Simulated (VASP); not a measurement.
Write the native input for VASP 6.6.1 that does the following.

- Task: single point
- Functional: PBE
- Potentials or basis: VASP PAW PBE potentials, release 64 (Nb_sv, B)
- Cutoff: 520 eV
- k mesh: 6 × 6 × 6
- Occupations: gaussian, width 0.1 eV
- Spin: no spin polarisation
- Dipole correction: no
- Further INCAR settings: ALGO = Fast; EDIFF = 1e-07; NBANDS = 23

The structure of NbB5 lies in POSCAR:

```
NbB5
1.0
    4.3637688600      0.0000000000      0.0000000000
   -2.1818844300      3.7791346900      0.0000000000
    0.0000000000      0.0000000000      3.3145783800
Nb B
1 5
Direct
    0.0000000000      0.0000000000      0.0000000000
    0.0000000000      0.5000000000      0.5000000000
    0.3333333300      0.6666666700      0.0000000000
    0.6666666700      0.3333333300      0.0000000000
    0.5000000000      0.0000000000      0.5000000000
    0.5000000000      0.5000000000      0.5000000000
```

The cell was built by a generator and needn't be a form met in nature.

The cell isn't the ideal one: species swapped into the SrCu5 type (P6/mmm, No. 191).

The input as run:

INCAR

```
SYSTEM = NbB5
PREC = Accurate ; ENCUT = 520
EDIFF = 1E-7 ; ISMEAR = 0
SIGMA = 0.1 ; LREAL = .False.
LASPH = .True. ; NELM = 60
ALGO = Fast ; ISIF = 2
LWAVE = .False. ; LCHARG = .False.
GGA = PE ; NBANDS = 23
```

KPOINTS

```
Automatic mesh
0
Gamma
  6 6 6
  0 0 0
```

Potentials or basis: VASP PAW PBE potentials, release 64 (Nb_sv, B).

The run is started by

```console
$ cat potpaw_PBE.64/Nb_sv/POTCAR potpaw_PBE.64/B/POTCAR > POTCAR
$ mpirun -np 1 vasp_std > vasp.out
```

It gave:

```
Pressure               : -35.4 GPa
Band gap on the k mesh : none (metal or under the smearing width)
```

Caveat: the pressure on the cell as given is tens of GPa.

Run time: 37 s on 1 thread of Intel(R) Xeon(R) 6975P-C (Granite Rapids), with other jobs on the host, peak memory 0.17 GiB.
